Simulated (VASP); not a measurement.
Band gaps of CsAu (space group Pm-3m) from VASP (PAW), without and with spin-orbit coupling. Semilocal levels are at their own relaxed cell, hybrids and mBJ at PBE's; 0.00 means no gap at that level.  Unless said otherwise, spin-orbit coupling is left out, though it shifts the bands of the heavy elements here.

The cell of the PBEsol run:

```
CELL_PARAMETERS angstrom
      4.17101     0.00000     0.00000
      0.00000     4.17101     0.00000
      0.00000     0.00000     4.17101
ATOMIC_POSITIONS crystal
  Cs 0.00000 0.00000 0.00000
  Au 0.50000 0.50000 0.50000
```

```csv
level,gap without SOC (eV),gap with SOC (eV),shift (eV)
PBEsol,0.77,___,___
r2SCAN,1.31,___,___
```

### Question
Some entries are withheld; supply them.

### Answer

- PBEsol, gap with SOC (eV): 0.74
- PBEsol, shift (eV): -0.03
- r2SCAN, gap with SOC (eV): 1.28
- r2SCAN, shift (eV): -0.03

Only levels that ran to the end are used. Left out are those held back, those with too coarse a band path, GW runs whose mesh misses a band edge, hybrids' fits of cells that aren't cubic and levels without matching references; a question may draw on a part of the rest.

The structure comes from a computed database's CsAu entry (Pm-3m); how it stands against other phases isn't given here.
